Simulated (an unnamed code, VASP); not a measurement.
# Two plane-wave programs on CsLi2

```
Cs Li
1.0
     0.00000    3.58408    3.58408
     3.58408    0.00000    3.58408
     3.58408    3.58408    0.00000
Cs Li
1 2
Cartesian
  0.0000 0.0000 0.0000
  5.3761 5.3761 5.3761
  1.7920 1.7920 1.7920
```

Alike in both runs: task relaxation of cell and atoms; functional PBE; k mesh 4 × 4 × 4; occupations gaussian, width 0.1 eV; no spin polarisation.

```csv
,VASP,unnamed code
version,VASP 6.6.1,unnamed code
potentials or method,"VASP PAW PBE potentials, release 64 (Cs_sv, Li_sv)","scalar-relativistic, plane waves, PAW"
plane-wave cutoff (eV),600,420
valence electrons in the cell,15,15
```

```csv
,VASP,unnamed code,unnamed code less VASP
"gap on the k mesh at the Fermi level, each at its own relaxed structure (eV)",none,none,-
relaxed volume (Å³/atom),53.82,59.23,+5.413
relaxed cell length with the largest relative difference (Å),6.112,6.310,+0.1984
energy change over the relaxation (meV/atom),-319,-374,-55.1
```

A gap of «none» marks a metal or a gap that the smearing closes. One of these differences is far larger than is usual between the two programs; its cause wasn't traced.

Caveats: the k mesh is coarse (spacing up to 0.38 Å⁻¹), so the values aren't converged; the cutoff is under 1.25 times the usual one of these potentials, so pressure, stress and relaxed cells hold a basis-set (Pulay) error (VASP); the volume moved by over 15 %. The runs have no spin-orbit coupling, so splittings on Cs are missing.

How long it took:

- unnamed code: 5.9 s of wall time on 1 thread of an Arm Neoverse V2, started by `dft run input.yaml --threads 1 --pin off --max-ram 2048MiB --backend cpu --events-out ev --progress --plain --runs-dir out`.

Each time is that of a single run on a shared host, so it is rough. The unnamed code's time covers its whole relaxation, of 7 steps. The unnamed code was a development build. These times show the scale of the cost.
